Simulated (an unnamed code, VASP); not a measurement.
**AlZnNO (AlN/ZnO (10-10)): VASP beside the unnamed code**

Wanted: the spread between two codes on one cell, functional and k mesh.

Calculated with the unnamed code; plane waves, with VASP 6.6.1 beside it; single point at LDA.

### 1. Set-up

The cell holds 32 atoms: 8 Al, 8 N, 8 Zn and 8 O. Its edges and angles: a = 3.092 Å, b = 4.949 Å, c = 22.199 Å, α = 90.0°, β = 90.0°, γ = 90.0°. It derives from AlN. As first built, before any earlier steps moved the atoms (in the runner's words): superlattice of 16 atoms of AlN and 16 of ZnO on the AlN lattice. The structure's axis is c.

As a file:

```xyz
32
Lattice="3.0916 0.0000 0.0000 0.0000 4.9492 0.0000 0.0000 0.0000 22.1994" Properties=species:S:1:pos:R:3 pbc="T T T"
Al    0.0000    0.0097    0.0194
Al    0.0000    2.4181    1.7796
Al    1.5458    4.9061    2.6711
Al    1.5458    2.4246    4.4699
Al    0.0000    4.8992    5.3473
Al    0.0000    2.4314    7.1461
Al    1.5458    4.8927    8.0377
Al    1.5458    2.4843    9.7978
N     0.0000    1.8201    0.0437
N     0.0000    4.3113    1.7591
N     1.5458    1.8426    2.6933
N     1.5458    4.3154    4.4493
N     0.0000    1.8408    5.3679
N     0.0000    4.3172    7.1239
N     1.5458    1.8367    8.0581
N     1.5458    4.2947    9.7735
Zn    0.0000    4.8706   10.7222
Zn    0.0000    2.5208   12.6092
Zn    1.5458    0.0237   13.6514
Zn    1.5458    2.5048   15.4773
Zn    0.0000    0.0302   16.5393
Zn    0.0000    2.4983   18.3651
Zn    1.5458    0.0462   19.4074
Zn    1.5458    2.3960   21.2944
O     0.0000    1.9814   10.6848
O     0.0000    4.4526   12.6414
O     1.5458    1.9716   13.6141
O     1.5458    4.4471   15.5102
O     0.0000    1.9725   16.5063
O     0.0000    4.4462   18.4025
O     1.5458    1.9780   19.3751
O     1.5458    4.4560   21.3318
```

### 2. The unnamed code: single point, LDA

The unnamed code runs on its default PAW (the set named soft_2) files.

With cell and atoms fixed, the geometry can't cause a difference; cores, projectors, grids and the points listed under the comparison can.

input.yaml reads:

```yaml
crystal:
  lattice:
    - [3.091624127, 0.0, 0.0]
    - [0.0, 4.94924965, 0.0]
    - [0.0, 0.0, 22.199358507]
  atoms:
    - { symbol: Al, position: [0.0, 0.0019564894, 0.000873007] }
    - { symbol: Al, position: [0.0, 0.4885835849, 0.0801623164] }
    - { symbol: Al, position: [0.5, 0.9912715376, 0.1203229734] }
    - { symbol: Al, position: [0.5, 0.4898929921, 0.2013512925] }
    - { symbol: Al, position: [0.0, 0.9898929921, 0.2408779235] }
    - { symbol: Al, position: [0.0, 0.4912715376, 0.3219062426] }
    - { symbol: Al, position: [0.5, 0.9885835849, 0.3620668996] }
    - { symbol: Al, position: [0.5, 0.5019564894, 0.44135621] }
    - { symbol: "N", position: [0.0, 0.3677552939, 0.0019667082] }
    - { symbol: "N", position: [0.0, 0.8710982527, 0.0792422044] }
    - { symbol: "N", position: [0.5, 0.3722898088, 0.1213214073] }
    - { symbol: "N", position: [0.5, 0.8719318122, 0.2004237041] }
    - { symbol: "N", position: [0.0, 0.3719318122, 0.2418055129] }
    - { symbol: "N", position: [0.0, 0.8722898088, 0.3209078087] }
    - { symbol: "N", position: [0.5, 0.3710982527, 0.3629870126] }
    - { symbol: "N", position: [0.5, 0.8677552939, 0.4402625078] }
    - { symbol: Zn, position: [0.0, 0.9841086754, 0.4829954815] }
    - { symbol: Zn, position: [0.0, 0.5093325547, 0.5679980783] }
    - { symbol: Zn, position: [0.5, 0.0047788835, 0.6149472677] }
    - { symbol: Zn, position: [0.5, 0.5060993901, 0.6971940594] }
    - { symbol: Zn, position: [0.0, 0.0060993901, 0.7450353376] }
    - { symbol: Zn, position: [0.0, 0.5047788835, 0.8272821293] }
    - { symbol: Zn, position: [0.5, 0.0093325547, 0.8742313187] }
    - { symbol: Zn, position: [0.5, 0.4841086754, 0.9592339155] }
    - { symbol: O, position: [0.0, 0.4003368773, 0.4813099966] }
    - { symbol: O, position: [0.0, 0.8996580753, 0.569450598] }
    - { symbol: O, position: [0.5, 0.3983681425, 0.6132636149] }
    - { symbol: O, position: [0.5, 0.8985376296, 0.698679965] }
    - { symbol: O, position: [0.0, 0.3985376296, 0.743549432] }
    - { symbol: O, position: [0.0, 0.8983681425, 0.8289657821] }
    - { symbol: O, position: [0.5, 0.3996580753, 0.872778799] }
    - { symbol: O, position: [0.5, 0.9003368773, 0.9609194004] }
hamiltonian:
  xc: lda
  pseudopotentials: { kind: paw }
kpoints:
  mp_grid: { grid: [7, 5, 1] }
scf:
  occupations: { method: gaussian, width: 0.05 }
  n_extra_bands: 12
output:
  forces: true
  eigenvalues: true
  write_density: true
  write_potential: true
  elf: true
  volumetric_format: npy
```

Run with:

```bash
$ dft run input.yaml --threads 8 --pin off --max-ram 18432MiB --backend cpu --events-out ev --progress --plain --runs-dir out
```

Numbers of over 12 decimals in the logs are rounded to 6 here.

Log:

```text
Warning: the atoms were moved onto the symmetric positions of the space group found under crystal.symmetry.tolerance 1.0e-5 (fractional; no operation is sought that the atoms, as they stand in a round, miss by more than twice it, and no atom is moved by as much as it), and the run uses the moved positions. Before a round's move an operation carried an atom to 2.01e-6 Å from where it should land, the largest such dist [...]
scf.n_extra_bands = 12 over 104 filled bands (N_el = 208.0): the run solves 116 bands
Engine: dft, aarch64-unknown-linux-gnu
Pseudopotentials: kind: paw
Pseudopotential: Al, paw, valence charge 3, recommended cutoff 420 eV (normal), Al.paw
Pseudopotential: N, paw, valence charge 5, recommended cutoff 420 eV (normal), N.paw
Pseudopotential: Zn, paw, valence charge 12, recommended cutoff 420 eV (normal), Zn.paw
Pseudopotential: O, paw, valence charge 6, recommended cutoff 420 eV (normal), O.paw
Functional definition: SPW92
  exchange = slater_x
  correlation = pw_c
Crystal: 32 atoms, lattice volume = 339.677 Å³
Basis set: ecut = 420 eV, 6665 PW (Γ)
Bands: 116, of which v1, the nominal top of the filled ones, is band 104 counted from 1 (103 counted from 0)
Symmetry: 4 space group operations
Space group: Pmn21 (ITA 31), of the structure as read, at distance tolerance 7.0e-5 Å
k-points: 12 of 35 (time reversal used)
Non-local potential: Al, projectors of the file, l = 0: 2, l = 1: 2, l = 2: 1
Non-local potential: N, projectors of the file, l = 0: 2, l = 1: 2, l = 2: 1
Non-local potential: Zn, projectors of the file, l = 0: 2, l = 1: 2, l = 2: 3, l = 3: 1
Non-local potential: O, projectors of the file, l = 0: 2, l = 1: 2, l = 2: 1
PAW form: soft (Blöchl's): semilocal exchange-correlation on the pseudo side does not see the compensation charge
PAW frozen core: Al, regenerated for the run's functional, and the local potential with it (the file was generated under x = pbe(κ = 0.804, μ = 0.219515), c = pbe(β = 0.066725))
PAW frozen core: N, regenerated for the run's functional, and the local potential with it (the file was generated under x = pbe(κ = 0.804, μ = 0.219515), c = pbe(β = 0.066725))
PAW frozen core: Zn, regenerated for the run's functional, and the local potential with it (the file was generated under x = pbe(κ = 0.804, μ = 0.219515), c = pbe(β = 0.066725))
PAW frozen core: O, regenerated for the run's functional, and the local potential with it (the file was generated under x = pbe(κ = 0.804, μ = 0.219515), c = pbe(β = 0.066725))
PAW one-centre angular grid: Al, 110 points (default); XC on 64 Gauss nodes
PAW one-centre angular grid: N, 110 points (default); XC on 64 Gauss nodes
PAW one-centre angular grid: Zn, 590 points (default); XC on 64 Gauss nodes
PAW one-centre angular grid: O, 110 points (default); XC on 64 Gauss nodes
Initial density: superposition of atomic densities (neutral atoms: chi_scale 0, normalization atom), corrected by the library's trained network
Initial wavefunctions: pseudopotential atomic-orbital guess
Functional: x = slater, c = lda
SCF iter   1: F=—  HF=-37534.348968 eV  |F-HF|=—  |Δ(HF+E_count)|=         —  Δρ=1.44e-2  dr2=6.47e-1  ethr=1.77e-3  ⟨swp⟩=7.7  Hψ=6658  notcnv=0  defer=11
preconditioner: auto → Resta (q_TF=auto, 2.514 Å⁻¹)  ε∞=7.7  [insulator: Δε(μ)=0.356 eV  Ē_g=11.215 eV  σ=0.050 eV  W_gap=1.00  n_scr=88 (ndim 8)  ℏωp=29.1 eV  f_vac=0.002  D(μ)=0.00/eV (n_scr^D=0)  ε∞_Penn≈7.7]
SCF iter   2: F=—  HF=-37534.165130 eV  |F-HF|=—  |Δ(HF+E_count)|=   1.84e-1  Δρ=3.69e-3  dr2=3.43e-2  ethr=3.11e-4  ⟨swp⟩=2.2  Hψ=2933  notcnv=0  defer=77
SCF iter   3: F=—  HF=-37534.155818 eV  |F-HF|=—  |Δ(HF+E_count)|=   9.31e-3  Δρ=1.97e-3  dr2=1.17e-2  ethr=1.65e-5  ⟨swp⟩=2.5  Hψ=2471  notcnv=0  defer=77
SCF iter   4: F=—  HF=-37534.152326 eV  |F-HF|=—  |Δ(HF+E_count)|=   3.49e-3  Δρ=7.10e-4  dr2=1.65e-3  ethr=5.63e-6  ⟨swp⟩=2.0  Hψ=2359  notcnv=0  defer=77
SCF iter   5: F=—  HF=-37534.151623 eV  |F-HF|=—  |Δ(HF+E_count)|=   7.03e-4  Δρ=2.28e-4  dr2=3.56e-4  ethr=7.92e-7  ⟨swp⟩=2.0  Hψ=2396  notcnv=0  defer=77
SCF iter   6: F=—  HF=-37534.151528 eV  |F-HF|=—  |Δ(HF+E_count)|=   9.55e-5  Δρ=1.40e-4  dr2=1.08e-4  ethr=1.71e-7  ⟨swp⟩=2.0  Hψ=2344  notcnv=0  defer=77
SCF iter   7: F=—  HF=-37534.151499 eV  |F-HF|=—  |Δ(HF+E_count)|=   2.84e-5  Δρ=3.51e-5  dr2=4.69e-6  ethr=5.19e-8  ⟨swp⟩=2.0  Hψ=2306  notcnv=0  defer=77
SCF iter   8: F=—  HF=-37534.151568 eV  |F-HF|=—  |Δ(HF+E_count)|=   6.84e-5  Δρ=2.27e-5  dr2=1.55e-6  ethr=2.26e-9  ⟨swp⟩=2.0  Hψ=2591  notcnv=0  defer=77
SCF iter   9: F=—  HF=-37534.151568 eV  |F-HF|=—  |Δ(HF+E_count)|=   2.46e-7  Δρ=7.22e-6  dr2=1.67e-7  ethr=7.45e-10  ⟨swp⟩=2.0  Hψ=2537  notcnv=0  defer=77
SCF iter  10: F=-37534.151568 eV  HF=-37534.151568 eV  |F-HF|=5.14e-8  |Δ(HF+E_count)|=   4.72e-8  Δρ=4.10e-6  dr2=4.07e-8  ethr=4.81e-11  ⟨swp⟩=15.0  Hψ=11603  notcnv=0
SCF 1 converged in 10 iterations: F = -37534.151568 eV  dr2 = 4.07e-8
  greatest PAW one-centre occupation: 0.988 electrons in one spin orbital (limit 2), on the Zn atom at site 22 (counted from 0), in its partial waves of l = 2
SCF converged after 10 iterations
Free energy (F): -37534.151568 eV
Harris-Foulkes:  -37534.151568 eV  (|F-HF|=5.14e-8)
Internal energy: -37534.151558 eV  (E = F + TS)
E sigma→0 (E₀):  -37534.151563 eV
Entropy (-TS):   -0.000009 eV (-0.000 meV/atom)
Fermi energy:    8.919713 eV
--- Per-component energies (eV) ---
  E_band       = 413.886592
  E_kinetic    = 3733.409961
  E_local      = -44943.928608  (includes V_loc(G=0)·N_el)
  E_nonlocal   = 5833.961369
  E_hartree    = 20773.006494
  E_xc         = -2469.006198
  E_vxc        = -2035.125750  (∫ρ·V_xc dr)
  E_paw        = -19751.096042  (= ΣΔE_a)
  E_vpaw       = -3720.455803  (= ΣTr[D̂ρ^β])
  E_aug_tail   = 0.017875  (compensation charges beyond the density's cutoff)
  E_ewald      = -724.834996
  E_core_change = 14.318587  (= ΣΔE_core)
  E_smearing   = -0.000009  (= −TS)
  E_closure    = -0.000000  (closes the sum)
  Σ components = -37534.151568   (vs F -37534.151568, Δ=0.00e0)
--- Forces (eV/Å), atoms counted from 1 ---
  atom   1  Al    -0.00000000     0.00547948    -0.02131092
  atom   2  Al     0.00000000    -0.00253923    -0.02457546
  atom   3  Al     0.00000000     0.00202156    -0.02379432
  atom   4  Al     0.00000000     0.00516775    -0.02085177
  atom   5  Al     0.00000000     0.00516775     0.02085177
  atom   6  Al     0.00000000     0.00202156     0.02379432
  atom   7  Al     0.00000000    -0.00253923     0.02457546
  atom   8  Al    -0.00000000     0.00547948     0.02131092
  atom   9  N     -0.00000000    -0.00594816    -0.02400629
  atom  10  N      0.00000000     0.00499926    -0.00571861
  atom  11  N     -0.00000000    -0.00780154     0.00135674
  atom  12  N      0.00000000     0.00000867     0.00608023
  atom  13  N      0.00000000     0.00000867    -0.00608023
  atom  14  N     -0.00000000    -0.00780154    -0.00135674
  atom  15  N      0.00000000     0.00499926     0.00571861
  atom  16  N     -0.00000000    -0.00594816     0.02400629
  atom  17  Zn    -0.00000000    -0.02321381    -0.01584568
  atom  18  Zn    -0.00000000     0.02350282     0.01632712
  atom  19  Zn    -0.00000000    -0.00295797    -0.00703742
  atom  20  Zn    -0.00000000     0.00325310     0.01420108
  atom  21  Zn    -0.00000000     0.00325310    -0.01420108
  atom  22  Zn    -0.00000000    -0.00295797     0.00703742
  atom  23  Zn    -0.00000000     0.02350282    -0.01632712
  atom  24  Zn    -0.00000000    -0.02321381     0.01584568
  atom  25  O      0.00000000     0.00787218    -0.01919951
  atom  26  O     -0.00000000    -0.00679608     0.02994938
  atom  27  O      0.00000000     0.00114157    -0.01374097
  atom  28  O     -0.00000000    -0.00412226     0.02577421
  atom  29  O      0.00000000    -0.00412226    -0.02577421
  atom  30  O     -0.00000000     0.00114157     0.01374097
  atom  31  O     -0.00000000    -0.00679608    -0.02994938
  atom  32  O     -0.00000000     0.00787218     0.01919951
  max |Σ_I F_I| component: 1.35e-4 eV/Å
--- Band table (eV; the first three rows and the last of 12) ---
  k-point 0: bands = [... 100 lower, 7.5516, 7.6095, 8.7978, 8.8000, 9.0335, 10.2164, 11.2682, 12.4226, ... 8 higher]
  k-point 1: bands = [... 100 lower, 7.4613, 7.5516, 8.7550, 8.7575, 9.6254, 10.5577, 11.5470, 12.4140, ... 8 higher]
  k-point 2: bands = [... 100 lower, 7.5038, 7.5398, 8.6874, 8.6887, 10.7616, 11.3603, 11.9686, 11.9887, ... 8 higher]
  k-point 11: bands = [... 100 lower, 6.7367, 6.7461, 6.9123, 6.9247, 12.6173, 12.6551, 12.8681, 13.1349, ... 8 higher]
```

Wall time 27 s (8 threads of Arm Neoverse N1, shared host); peak memory 1.8 GiB; 3.5 min of CPU time.

Reading the cycles: dr2 is the Hartree energy of the density residual (eV), the measure of convergence; HF is the Harris–Foulkes estimate of the energy, which meets the free energy F at convergence.

### 3. VASP: single point, LDA

The same cell, functional (in two slightly different forms), mesh and smearing now go to VASP, with its own data sets and cutoff.

Lines of VASP's logs that name or quote its potential files are left out.

INCAR reads:

```
SYSTEM = AlZnNO
PREC = Accurate
ENCUT = 520
EDIFF = 1E-06
NELM = 120
ISMEAR = 0
SIGMA = 0.05
LREAL = Auto
ALGO = Normal
GGA = CA
NBANDS = 128
LORBIT = 11
LWAVE = .FALSE.
LCHARG = .TRUE.
KPAR = 4
NCORE = 2
LVHAR = .TRUE.
NEDOS = 1500
```

POSCAR reads:

```
AlZnNO
1.0
    3.0916241270      0.0000000000      0.0000000000
    0.0000000000      4.9492496500      0.0000000000
    0.0000000000      0.0000000000     22.1993585070
Al N Zn O
8 8 8 8
Direct
    0.0000000000      0.0019564894      0.0008730070
    0.0000000000      0.4885835849      0.0801623164
    0.5000000000      0.9912715376      0.1203229734
    0.5000000000      0.4898929921      0.2013512925
    0.0000000000      0.9898929921      0.2408779235
    0.0000000000      0.4912715376      0.3219062426
    0.5000000000      0.9885835849      0.3620668996
    0.5000000000      0.5019564894      0.4413562100
    0.0000000000      0.3677552939      0.0019667082
    0.0000000000      0.8710982527      0.0792422044
    0.5000000000      0.3722898088      0.1213214073
    0.5000000000      0.8719318122      0.2004237041
    0.0000000000      0.3719318122      0.2418055129
    0.0000000000      0.8722898088      0.3209078087
    0.5000000000      0.3710982527      0.3629870126
    0.5000000000      0.8677552939      0.4402625078
    0.0000000000      0.9841086754      0.4829954815
    0.0000000000      0.5093325547      0.5679980783
    0.5000000000      0.0047788835      0.6149472677
    0.5000000000      0.5060993901      0.6971940594
    0.0000000000      0.0060993901      0.7450353376
    0.0000000000      0.5047788835      0.8272821293
    0.5000000000      0.0093325547      0.8742313187
    0.5000000000      0.4841086754      0.9592339155
    0.0000000000      0.4003368773      0.4813099966
    0.0000000000      0.8996580753      0.5694505980
    0.5000000000      0.3983681425      0.6132636149
    0.5000000000      0.8985376296      0.6986799650
    0.0000000000      0.3985376296      0.7435494320
    0.0000000000      0.8983681425      0.8289657821
    0.5000000000      0.3996580753      0.8727787990
    0.5000000000      0.9003368773      0.9609194004
```

KPOINTS reads:

```
Automatic mesh
0
Gamma
7 5 1
0 0 0
```

PAW data sets: Al, N, Zn and O (LDA family, release 64).

Run with:

```bash
$ mpirun -np 8 vasp_std
```

Log:

```text
[banner, memory and clock lines left out]
running    8 mpi-ranks, on    1 nodes
[...]
LDA part: xc-table for (Slater(with rela. corr.)+CA(PZ))
 , standard interpolation
 POSCAR, INCAR and KPOINTS ok, starting setup
[...]
entering main loop
       N       E                     dE             d eps       ncg     rms          rms(c)
DAV:   1     0.247376235942E+04    0.24738E+04   -0.90201E+04  3072   0.201E+03
DAV:   2     0.313017201278E+03   -0.21607E+04   -0.20285E+04  3088   0.546E+02
DAV:   3    -0.199101840672E+03   -0.51212E+03   -0.48870E+03  3320   0.232E+02
DAV:   4    -0.248864851470E+03   -0.49763E+02   -0.49160E+02  3576   0.784E+01
[...]
DAV:  18    -0.215487387232E+03    0.19678E-05   -0.14260E-05  3760   0.237E-02    0.149E-02
DAV:  19    -0.215487384777E+03    0.24555E-05   -0.82937E-06  3776   0.219E-02    0.682E-03
DAV:  20    -0.215487384510E+03    0.26661E-06   -0.26311E-06  2160   0.896E-03
   1 F= -.21548738E+03 E0= -.21548738E+03  d E =-.750207E-05
```

OUTCAR, selected parts (step 3):

```text
  Total        8.9992136     10.9820434      0.2847860      0.0000000      0.0000000      0.0000000
  in kB       42.4471629     51.7997025      1.3432683      0.0000000      0.0000000      0.0000000
  external PRESSURE =      31.8633779 kB  Pullay stress =       0.0000000 kB

 POSITION                                       TOTAL-FORCE (eV/Angst)
 -----------------------------------------------------------------------------------
      0.00000      0.00968      0.01938         0.000000     -0.013928     -0.015567
      0.00000      2.41812      1.77955         0.000000     -0.001088     -0.014529
      1.54581      4.90605      2.67109         0.000000      0.000506     -0.027225
      1.54581      2.42460      4.46987         0.000000      0.005214     -0.017417
      0.00000      4.89923      5.34734         0.000000      0.005214      0.017417
      0.00000      2.43143      7.14611         0.000000      0.000506      0.027225
      1.54581      4.89275      8.03765         0.000000     -0.001088      0.014529
      1.54581      2.48431      9.79782         0.000000     -0.013928      0.015567
      0.00000      1.82011      0.04366         0.000000     -0.003695      0.008058
      0.00000      4.31128      1.75913         0.000000     -0.003152      0.003308
      1.54581      1.84256      2.69326         0.000000     -0.003667     -0.000386
      1.54581      4.31541      4.44928         0.000000     -0.000638      0.007148
      0.00000      1.84078      5.36793         0.000000     -0.000638     -0.007148
      0.00000      4.31718      7.12395         0.000000     -0.003667      0.000386
[...]
-----------------------------------------------------------------------------------
    total drift:                                0.000000      0.011242     -0.022963

  FREE ENERGIE OF THE ION-ELECTRON SYSTEM (eV)
  ---------------------------------------------------
  free  energy   TOTEN  =      -215.4873845100 eV

  energy  without entropy=     -215.4873770079  energy(sigma->0) =     -215.48738076

[... 3 further parts left out ...]
[key lines of the parts left out:]
E-fermi :   5.1522
```

The run ends at a pressure of 3.19 GPa, with forces up to 0.027 eV/Å.

### 4. Differences

Known differences besides the potentials themselves: the two LDA forms differ slightly; the cutoff is 420 eV in the unnamed code and 520 eV in VASP (PREC = Accurate, projectors in real space); VASP's log shows a relativistic correction to its local exchange, the unnamed code's none. Total energies have different zeros and are not compared.

Both answers:

```csv
quantity,unnamed code,VASP,difference
gap on the k mesh (eV),0.233,0.238,-0.005
```

At this near-relaxed geometry the largest component of a force difference is 37 meV/Å. A gap on the mesh is an upper bound, since the band edges may lie between its points.

### 5. What came out

```yaml
difference_in_gap_on_the_k_mesh_single_point_lda: -0.0046 eV
r_m_s_force_difference_single_point_lda: 12 meV/Å
```

**Reading.** The r.m.s. force difference is 12 meV/Å (single point, LDA), at about the 12 meV/Å picked in this series as the mark of a large difference. Such differences can come from data sets, numerical settings and the points named under the comparisons, not from the functional's error against experiment.

[Lines on the potential files, build, host, timing and source positions are cut from VASP's logs without a mark.]

[Logs are printed without paths, hosts, clocks, repeated set-up lines and the standing remarks that a program may print on its own settings, such as how far it seeks lower states.]

[Hosts, paths, dates, database ids (printed as entryN), source tags and the programs' standing remarks are cut or masked in the printed files.]
